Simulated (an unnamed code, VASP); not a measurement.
# Mo (linear Mo chain): VASP beside the unnamed code

One calculation is typed for both programs; each brings its own data sets. How far apart do they land? The structure shown is the end of the unnamed-code relaxation below.

Method: plane waves, with VASP 6.6.1 beside it; PBE, in the unnamed code.

## (1) The structure

The cell holds 1 atom: 1 Mo. Cell: a = 7.500 Å, b = 7.500 Å, c = 2.204 Å, α = 90.0°, β = 90.0°, γ = 90.0°. Vacuum lies along a and b. The structure's axis is c.

Structure file:

```cif
data_structure
_symmetry_space_group_name_H-M 'P 1'
_symmetry_Int_Tables_number 1
_cell_length_a 7.5000
_cell_length_b 7.5000
_cell_length_c 2.2042
_cell_angle_alpha 90.000
_cell_angle_beta 90.000
_cell_angle_gamma 90.000
_cell_volume 123.99
loop_
_atom_site_label
_atom_site_type_symbol
_atom_site_fract_x
_atom_site_fract_y
_atom_site_fract_z
_atom_site_occupancy
Mo1 Mo 0.50000 0.50000 0.00000 1
```

## (2) the unnamed code: relaxation, PBE

The unnamed code runs on its default PAW (the set named soft_2) files.

This run makes the geometry at which the two programs are then compared.

The input, input.yaml:

```yaml
crystal:
  lattice:
    - [7.5, 0.0, 0.0]
    - [0.0, 7.5, 0.0]
    - [0.0, 0.0, 2.8644]
  atoms:
    - { symbol: Mo, position: [0.5, 0.5, 0.0], spin: 3.0 }
magnetization:
  spin_polarized: true
kpoints:
  mp_grid: { grid: [1, 1, 28] }
scf:
  occupations: { method: fermi_dirac, width: 0.05 }
hamiltonian:
  xc: pbe
relax:
  cell: { fix: [a, b, alpha, beta, gamma] }
  max_steps: 60
```

The run is started by

```console
$ dft run input.yaml --threads 4 --pin off --max-ram 8192MiB --backend cpu --events-out ev --progress --plain --runs-dir out
```

Numbers of over 12 decimals in the logs are rounded to 6 here.

The program printed:

```text
Engine: dft, aarch64-unknown-linux-gnu
Pseudopotentials: kind: paw
Pseudopotential: Mo, paw, valence charge 14, recommended cutoff 420 eV (normal), Mo.paw
Functional definition: PBE
  parameter kappa = 0.804
  parameter beta = 0.066725
  exchange = pbe_x(kappa = kappa, mu = beta*pi^2/3)
  correlation = pbe_c(beta = beta)
Crystal: 1 atoms, lattice volume = 161.123 Å³
Basis set: ecut = 420 eV, 3145 PW (Γ), exchange–correlation on 108×108×40 points (8 copies of the dense FFT grid, shifted against one another)
Bands: 13, of which v1, the nominal top of the filled ones, is band 7 counted from 1 (6 counted from 0)
Symmetry: 16 space group operations
Space group: P4/mmm (ITA 123), of the structure as read, at distance tolerance 5.4e-5 Å
Magnetic group: BNS 123.339 (UNI 999), of the structure as read, at distance tolerance 5.4e-5 Å
k-points: 15 of 28
Non-local potential: Mo, projectors of the file, l = 0: 3, l = 1: 2, l = 2: 2, l = 3: 1
PAW form: soft (Blöchl's): semilocal exchange-correlation on the pseudo side does not see the compensation charge
PAW one-centre angular grid: Mo, 590 points (default); XC on 64 Gauss nodes
Initial density: superposition of atomic densities (neutral atoms: chi_scale 0, normalization atom)
Starting moments: Σ|m| = 3 μB on 1 of 1 site
Initial wavefunctions: pseudopotential atomic-orbital guess
Functional: x = pbe(κ = 0.804, μ = 0.219515), c = pbe(β = 0.066725)
iter 1 solved again at ethr=2.65e-3 eV; its pass at ethr=3.10e-3 eV (dr2=3.70e-1 eV) is discarded
SCF iter   1: F=—  HF=-4950.355271 eV  |F-HF|=—  |Δ(HF+E_count)|=         —  Δρ=1.31e-2 (↑1.07e-2 ↓1.31e-2)  dr2=3.75e-1  dr2_m=1.47e-1  M=3.394 μB ∫|m|=3.394 μB  β_m=0.30  ethr=2.65e-3  ⟨swp⟩=1.0  Hψ=2622  notcnv=0
Mixer restart at iter 1: flushing history
preconditioner: auto → LDOS  [metal: Δε(μ)=0.043 eV  Ē_g=4.020 eV  σ=0.050 eV  W_gap=0.21  n_scr=12 (ndim 8)  ℏωp=7.2 eV  f_vac=0.605  D(μ)=3.92/eV (n_scr^D=20)]
spin=Collinear: LDOS preconditioning applied to the charge; magnetization (m = ρ↑ − ρ↓) channel mixes plain (no charge-response kernel on spin).
SCF iter   2: F=—  HF=-4950.336994 eV  |F-HF|=—  |Δ(HF+E_count)|=   1.83e-2  Δρ=1.00e-2 (↑8.42e-3 ↓1.00e-2)  dr2=2.08e-1  dr2_m=9.08e-2  M=3.499 μB ∫|m|=3.499 μB  β_m=0.65  ethr=2.65e-3  ⟨swp⟩=1.8  Hψ=505  notcnv=0
SCF iter   3: F=—  HF=-4950.445785 eV  |F-HF|=—  |Δ(HF+E_count)|=         —  Δρ=3.64e-3 (↑3.64e-3 ↓3.54e-3)  dr2=1.07e-2  dr2_m=1.23e-2  M=3.848 μB ∫|m|=3.848 μB  β_m=0.65  ethr=1.48e-3  ⟨swp⟩=3.0  Hψ=815  notcnv=0
Mixer restart at iter 3: flushing history
SCF iter   4: F=—  HF=-4950.462605 eV  |F-HF|=—  |Δ(HF+E_count)|=   1.68e-2  Δρ=2.08e-3 (↑2.08e-3 ↓2.01e-3)  dr2=3.79e-3  dr2_m=4.34e-3  M=3.905 μB ∫|m|=3.905 μB  β_m=0.82  ethr=7.61e-5  ⟨swp⟩=2.7  Hψ=774  notcnv=0  defer=2
SCF iter   5: F=—  HF=-4950.470091 eV  |F-HF|=—  |Δ(HF+E_count)|=   7.49e-3  Δρ=6.16e-4 (↑5.98e-4 ↓6.16e-4)  dr2=1.58e-4  dr2_m=4.80e-4  M=4.022 μB ∫|m|=4.022 μB  β_m=0.91  ethr=2.71e-5  ⟨swp⟩=2.5  Hψ=726  notcnv=0  defer=2
SCF iter   6: F=—  HF=-4950.470951 eV  |F-HF|=—  |Δ(HF+E_count)|=   8.60e-4  Δρ=4.49e-4 (↑4.49e-4 ↓4.31e-4)  dr2=1.33e-4  dr2_m=2.56e-4  M=4.088 μB ∫|m|=4.088 μB  β_m=0.96  ethr=1.13e-6  ⟨swp⟩=2.2  Hψ=764  notcnv=0  defer=2
SCF iter   7: F=—  HF=-4950.471329 eV  |F-HF|=—  |Δ(HF+E_count)|=   3.79e-4  Δρ=3.23e-4 (↑2.87e-4 ↓3.23e-4)  dr2=7.41e-5  dr2_m=1.15e-4  M=4.127 μB ∫|m|=4.127 μB  β_m=0.98  ethr=9.48e-7  ⟨swp⟩=2.3  Hψ=690  notcnv=0  defer=2
SCF iter   8: F=—  HF=-4950.471817 eV  |F-HF|=—  |Δ(HF+E_count)|=   4.87e-4  Δρ=7.76e-5 (↑7.76e-5 ↓5.50e-5)  dr2=7.79e-6  dr2_m=2.22e-6  M=4.213 μB ∫|m|=4.213 μB  β_m=0.99  ethr=5.30e-7  ⟨swp⟩=2.3  Hψ=774  notcnv=0  defer=2
SCF iter   9: F=—  HF=-4950.471823 eV  |F-HF|=—  |Δ(HF+E_count)|=   6.50e-6  Δρ=2.32e-5 (↑2.32e-5 ↓2.23e-5)  dr2=1.64e-6  dr2_m=8.71e-8  M=4.216 μB ∫|m|=4.216 μB  β_m=0.88  ethr=5.56e-8  ⟨swp⟩=2.1  Hψ=667  notcnv=0  defer=2
SCF iter  10: F=—  HF=-4950.471824 eV  |F-HF|=—  |Δ(HF+E_count)|=   1.14e-6  Δρ=6.17e-6 (↑6.17e-6 ↓5.70e-6)  dr2=8.59e-8  dr2_m=3.49e-9  M=4.216 μB ∫|m|=4.216 μB  β_m=0.94  ethr=1.17e-8  ⟨swp⟩=2.2  Hψ=568  notcnv=0  defer=2
SCF iter  11: F=-4950.471825 eV  HF=-4950.471825 eV  |F-HF|=1.35e-8  |Δ(HF+E_count)|=   2.36e-7  Δρ=1.03e-6 (↑1.03e-6 ↓1.01e-6)  dr2=1.92e-9  dr2_m=6.77e-10  M=4.215 μB ∫|m|=4.215 μB  ethr=6.13e-10  ⟨swp⟩=2.0  Hψ=1329  notcnv=0
SCF 1 converged in 11 iterations: F = -4950.471825 eV  dr2 = 1.92e-9
  greatest PAW one-centre occupation: 0.999 electrons in one spin orbital (limit 2), on the Mo atom at site 0 (counted from 0), in its partial waves of l = 0
[...]
the starting moments were not kept: the SCF closed with an absolute magnetisation of 1.4e-5 μB, where they sum to 3 μB in size (1 site). That is at most 0.1 of that sum. Measured as dr2_m measures the in/out step, that magnetisation stands 3.5e-11 eV from none, at or under the dr2_threshold of 1.0e-7 eV: it is no larger than a step whose dr2_m would equal this threshold.
SCF 8 converged in 9 iterations: F = -4951.403843 eV  dr2 = 3.55e-10
relax step   8: F+E_penalty+E_count = -4951.40384276 eV  Δ(F+E_penalty+E_count) = -3.005e-3 eV  max|allowed force component| = 0.000e0 eV/Å  Δτ_max = 0.0000 Å  P = -0.170 GPa  Ω = 123.935 Å³  energy of the carried Pulay correction = +1.107e-3 eV  fix = [a, b, alpha, beta, gamma]  reactions: a -0.285, b -0.285 GPa  (9 SCF iters, dr2 threshold 1.00e-7 eV, accepted)
[...]
relax step   9: F+E_penalty+E_count = -4951.40385049 eV  Δ(F+E_penalty+E_count) = -7.738e-6 eV  max|allowed force component| = 0.000e0 eV/Å  Δτ_max = 0.0000 Å  P = -0.190 GPa  Ω = 123.986 Å³  energy of the carried Pulay correction = +1.105e-3 eV  fix = [a, b, alpha, beta, gamma]  reactions: a -0.285, b -0.285 GPa  (7 SCF iters, dr2 threshold 9.16e-9 eV, accepted)
[...]
relax step  10: F+E_penalty+E_count = -4951.40333279 eV  Δ(F+E_penalty+E_count) = +5.177e-4 eV  max|allowed force component| = 0.000e0 eV/Å  Δτ_max = 0.0000 Å  P = -0.193 GPa  Ω = 123.986 Å³  fix = [a, b, alpha, beta, gamma]  reactions: a -0.287, b -0.287 GPa  stress off target by 4.76e-3 GPa on what of the cell is left free  SCF on the basis re-selected at this cell (its energy is not comparable with the rows above)  (7 SCF iters)
basis re-selected at this cell: Δ(F+E_penalty+E_count) = +5.177e-4 eV, ΔP = -0.002 GPa vs the last step (what re-selecting the basis moved, of the pressure what is left beyond the Pulay correction that the steps carried, after the strain that the cell walked since its last selection, with what the two solves' SCF thresholds leave and, on support functions, any second-order correction that the steps lacked; it is no measure of the basis error at this ecutwfc). The dense FFT grid was sized anew with the basis: this SCF ran on 54×54×15 points, the steps before it on 54×54×20, so part of this shift can come from that change (see relax.cell in the input reference). [rest of the remark cut]
SCF converged after 7 iterations
Magnetization: -0.0000 μB (7.0000 up, 7.0000 down)
Absolute magnetization: 0.0000 μB (∫|ρ↑−ρ↓|, with the PAW one-centre terms)
Spin contamination: 0.0000 ħ² per cell (⟨S²⟩ above its minimum at these occupations)
Per-site moments (μB) at R_I (Å): [(-4.795534416500709e-7, 0.909227)]
Free energy (F): -4951.403333 eV
Harris-Foulkes:  -4951.403333 eV  (|F-HF|=9.09e-13)
Internal energy: -4951.383347 eV  (E = F + TS)
E sigma→0 (E₀):  -4951.393340 eV
Entropy (-TS):   -0.019986 eV (-19.986 meV/atom)
Fermi energy:    -1.342179 eV
--- Per-component energies (eV) ---
  E_band       = -358.214091
  E_kinetic    = 442.004695
  E_local      = -3222.833854  (includes V_loc(G=0)·N_el)
  E_nonlocal   = 148.833979
  E_hartree    = 1322.196789
  E_xc         = -179.686221
  E_vxc        = -223.758667  (∫ρ·V_xc dr)
  E_paw        = -3203.351863  (= ΣΔE_a)
  E_vpaw       = -146.853913  (= ΣTr[D̂ρ^β])
  E_aug_tail   = 0.000043  (compensation charges beyond the density's cutoff)
  E_ewald      = -258.546915
  E_smearing   = -0.019986  (= −TS)
  E_closure    = 0.000000  (closes the sum)
  Σ components = -4951.403333   (vs F -4951.403333, Δ=0.00e0)
--- Forces (eV/Å), atoms counted from 1 ---
  atom   1  Mo     0.00000000    -0.00000000    -0.00000000
  max |Σ_I F_I| component: 8.84e-29 eV/Å
--- Stress (GPa, compression-positive) ---
       -0.286837      -0.000000       0.000000
       -0.000000      -0.286837      -0.000000
        0.000000      -0.000000      -0.004755
  P = ⅓ Tr σ = -0.1928 GPa (-1.928 kbar)
--- Relaxed structure (9 steps of the walk, 9 accepted, 1 SCFs on fresh bases) ---
  F+E_penalty+E_count = -4951.40333279 eV   max|allowed force component| = 0.000e0 eV/Å   (the final SCF, on the basis selected at the relaxed cell)
  cell:  # Å, volume = 123.9855 Å³
    - [7.5, 0.0, 0.0]
    - [0.0, 7.5, 0.0]
    - [0.0, 0.0, 2.204187]
  atoms:
    - { symbol: Mo, position: [0.5, 0.5, 0.0] }
```

Run time: 12 s. Hardware: 4 threads of Arm Neoverse V2, shared host.

## (3) VASP: single point, PBE

The same cell, functional, mesh and smearing now go to VASP, with its own data sets.

Lines of VASP's logs that name or quote its potential files are left out.

The input, INCAR:

```
SYSTEM = Mo
PREC = Accurate
ENCUT = 500
EDIFF = 1E-06
NELM = 200
ISMEAR = -1
SIGMA = 0.05
LREAL = .FALSE.
ALGO = Normal
GGA = PE
NBANDS = 13
ISPIN = 2
MAGMOM = -0
LASPH = .TRUE.
LMAXMIX = 4
LORBIT = 11
LWAVE = .FALSE.
LCHARG = .FALSE.
ISIF = 2
GGA_COMPAT = .FALSE.
```

The input, POSCAR:

```
Mo
1.0
    7.5000000000      0.0000000000      0.0000000000
    0.0000000000      7.5000000000      0.0000000000
    0.0000000000      0.0000000000      2.2041873324
Mo
1
Direct
    0.5000000000      0.5000000000      0.0000000000
```

The input, KPOINTS:

```
Automatic mesh
0
Gamma
1 1 28
0 0 0
```

Potentials, in the order of the species: Mo_sv (PBE family, release 64).

The run is started by

```console
$ mpirun -np 1 vasp_std
```

The program printed:

```text
[banner, memory and clock lines left out]
running    1 mpi-ranks, on    1 nodes
 distrk:  each k-point on    1 cores,    1 groups
 distr:  one band on    1 cores,    1 groups

 POSCAR found type information on POSCAR Mo
 POSCAR found :  1 types and       1 ions
 LDA part: xc-table for (Slater+PW92), standard interpolation
 POSCAR, INCAR and KPOINTS ok, starting setup
 FFT: planning ... GRIDC
 FFT: planning ... GRID_SOFT
 FFT: planning ... GRID
 WAVECAR not read
 entering main loop
       N       E                     dE             d eps       ncg     rms          rms(c)
DAV:   1     0.590594897203E+02    0.59059E+02   -0.83142E+03  1140   0.796E+02
DAV:   2    -0.407437604498E+01   -0.63134E+02   -0.59482E+02   988   0.189E+02
DAV:   3    -0.657061860753E+01   -0.24962E+01   -0.21774E+01   946   0.279E+01
DAV:   4    -0.662148801495E+01   -0.50869E-01   -0.50284E-01   891   0.340E+00
DAV:   5    -0.662252265947E+01   -0.10346E-02   -0.10344E-02   858   0.468E-01    0.118E+01
DAV:   6    -0.637946208043E+01    0.24306E+00   -0.14581E-01   805   0.378E+00    0.644E+00
DAV:   7    -0.631943896168E+01    0.60023E-01   -0.20555E-01   800   0.398E+00    0.545E-01
DAV:   8    -0.631475050588E+01    0.46885E-02   -0.82276E-03   805   0.933E-01    0.184E-01
DAV:   9    -0.631470268806E+01    0.47818E-04   -0.44061E-04   983   0.132E-01    0.445E-02
DAV:  10    -0.631483919074E+01   -0.13650E-03   -0.10136E-04   780   0.651E-02    0.351E-02
DAV:  11    -0.631499434359E+01   -0.15515E-03   -0.89583E-05   788   0.597E-02    0.131E-02
DAV:  12    -0.631505067771E+01   -0.56334E-04   -0.19352E-05   820   0.263E-02    0.850E-03
DAV:  13    -0.631506418093E+01   -0.13503E-04   -0.85856E-06   740   0.176E-02    0.319E-03
DAV:  14    -0.631506446743E+01   -0.28650E-06   -0.86779E-07   678   0.820E-03
   1 F= -.63150645E+01 E0= -.63050479E+01  d E =-.200332E-01  mag=    -0.0000
```

From OUTCAR (step 3):

```text
ion  position               nearest neighbor table
   1  0.500  0.500  0.000-

  LATTYP: Found a simple tetragonal cell.
 ALAT       =     7.5000000000
 C/A-ratio  =     0.2938916443

 Subroutine GETGRP returns: Found 16 space group operations
 (whereof 16 operations were pure point group operations)

The static configuration has the point symmetry D_4h.

 Found     15 irreducible k-points:

   k-points           NKPTS =     15   k-points in BZ     NKDIM =     15   number of bands    NBANDS=     13

   dimension x,y,z NGX =    56 NGY =   56 NGZ =   16
   dimension x,y,z NGXF=   112 NGYF=  112 NGZF=   32

   ENCUT  =  500.0 eV  36.75 Ry    6.06 a.u.  13.67 13.67  4.02*2*pi/ulx,y,z

   NELECT =      14.0000    total number of electrons

 k-points in reciprocal lattice and weights: Automatic mesh
   0.00000000  0.00000000  0.00000000       0.036
   0.00000000  0.00000000  0.03571429       0.071
   0.00000000  0.00000000  0.07142857       0.071
   0.00000000  0.00000000  0.10714286       0.071
   0.00000000  0.00000000  0.14285714       0.071
   0.00000000  0.00000000  0.17857143       0.071
   0.00000000  0.00000000  0.21428571       0.071
   0.00000000  0.00000000  0.25000000       0.071
   0.00000000  0.00000000  0.28571429       0.071
[...]
0.00000000  0.00000000  0.46428571       0.071
   0.00000000  0.00000000  0.50000000       0.036

 average (electrostatic) potential at core
       1 -83.6403

 E-fermi :  -2.4174

 spin component 1
 k-point     1 :       0.0000    0.0000    0.0000
  band No.  band energies     occupation
    ...
      4     -34.8458      1.00000
      5      -6.7719      1.00000
      6      -3.8799      1.00000
      7      -3.3370      1.00000
      8      -3.3146      1.00000
      9      -0.0811      0.00000
     10      -0.0811      0.00000
     11       1.9340      0.00000
     12       2.8307      0.00000
     13       2.8307      0.00000

 k-point     2 :       0.0000    0.0000    0.0357
  band No.  band energies     occupation
    ...
      4     -34.9190      1.00000
      5      -6.6323      1.00000
      6      -3.8415      1.00000
      7      -3.3128      1.00000
      8      -3.2907      1.00000
      9      -0.1206      0.00000
     10      -0.1206      0.00000
     11       1.9731      0.00000
     12       2.7158      0.00000
     13       2.7158      0.00000

 k-point     3 :       0.0000    0.0000    0.0714
  band No.  band energies     occupation
    ...
      4     -35.1321      1.00000
      5      -6.2223      1.00000
      6      -3.7251      1.00000
      7      -3.2408      1.00000
      8      -3.2193      1.00000
      9      -0.2675      0.00000
     10      -0.2675      0.00000
     11       2.0903      0.00000
     12       2.4672      0.00000
     13       2.4672      0.00000

 k-point     4 :       0.0000    0.0000    0.1071
  band No.  band energies     occupation
    ...
      4     -35.4674      1.00000
      5      -5.5683      1.00000
      6      -3.5257      1.00000
      7      -3.1227      1.00000
      8      -3.1023      1.00000
      9      -0.5861      0.00000
     10      -0.5861      0.00000
     11       2.2697      0.00000
     12       2.2697      0.00000
     13       2.2858      0.00000

 k-point     5 :       0.0000    0.0000    0.1429
  band No.  band energies     occupation
    ...
      4     -35.8990      1.00000
      5      -4.7199      1.00000
      6      -3.2266      1.00000
      7      -2.9613      0.99998
      8      -2.9424      0.99997
      9      -1.1030      0.00000
     10      -1.1030      0.00000
     11       2.2462      0.00000
     12       2.2462      0.00000
     13       2.5601      0.00000

 k-point     6 :       0.0000    0.0000    0.1786
  band No.  band energies     occupation
    ...
      4     -36.3974      1.00000
      5      -3.7868      1.00000
      6      -2.7611      0.99897
      7      -2.7594      0.99893
      8      -2.7440      0.99855
      9      -1.7631      0.00000
     10      -1.7631      0.00000
     11       2.4070      0.00000
     12       2.4070      0.00000
     13       2.9140      0.00000

  Total       -0.2274656     -0.2274656      0.3316408      0.0000000      0.0000000      0.0000000
  in kB       -2.9393768     -2.9393768      4.2855595      0.0000000      0.0000000      0.0000000
  external PRESSURE =      -0.5310647 kB  Pullay stress =       0.0000000 kB

  energy-cutoff  :      500.00
  volume of cell :      123.99
      direct lattice vectors                 reciprocal lattice vectors
     7.500000000  0.000000000  0.000000000     0.133333333  0.000000000  0.000000000
     0.000000000  7.500000000  0.000000000     0.000000000  0.133333333  0.000000000
     0.000000000  0.000000000  2.204187332     0.000000000  0.000000000  0.453681947

 POSITION                                       TOTAL-FORCE (eV/Angst)
 -----------------------------------------------------------------------------------
      3.75000      3.75000      0.00000         0.000000      0.000000      0.000000
 -----------------------------------------------------------------------------------
    total drift:                                0.000000      0.000000      0.000000

  FREE ENERGIE OF THE ION-ELECTRON SYSTEM (eV)
  ---------------------------------------------------
  free  energy   TOTEN  =        -6.3150644674 eV

  energy  without entropy=       -6.2950312757  energy(sigma->0) =       -6.30504787

 total charge
# of ion       s       p       d       tot
------------------------------------------
    1        2.346   6.029   4.369  12.744

 magnetization (x)
# of ion       s       p       d       tot
------------------------------------------
    1       -0.000   0.000  -0.000  -0.000

[... 6 further parts left out ...]
```

## (4) Side by side

Known differences besides the potentials themselves: the cutoff is 420 eV in the unnamed code and 500 eV in VASP; the unnamed code's pressure holds a Pulay correction, VASP's none. Total energies have different zeros and are not compared.

The two programs side by side:

```tsv
quantity	unnamed code	VASP	difference
pressure (GPa)	-0.19	-0.05	-0.14
```

## (5) Summary of results

```json
{"difference in pressure (single point, PBE)": "-0.14 GPa"}
```

**Reading.** The difference in pressure is -0.14 GPa (single point, PBE), within the 1 GPa picked in this series as the mark of a large difference. How closely two codes agree says nothing of how well the functional describes the real material.

[Lines on the potential files, build, host, timing and source positions are cut from VASP's logs without a mark.]

[Logs are printed without paths, hosts, clocks, repeated set-up lines and the standing remarks that a program may print on its own settings, such as how far it seeks lower states.]

[Hosts, paths, dates, database ids (printed as entryN), source tags and the programs' standing remarks are cut or masked in the printed files.]

[VASP runs that did not converge can be left out without a line of their own.]
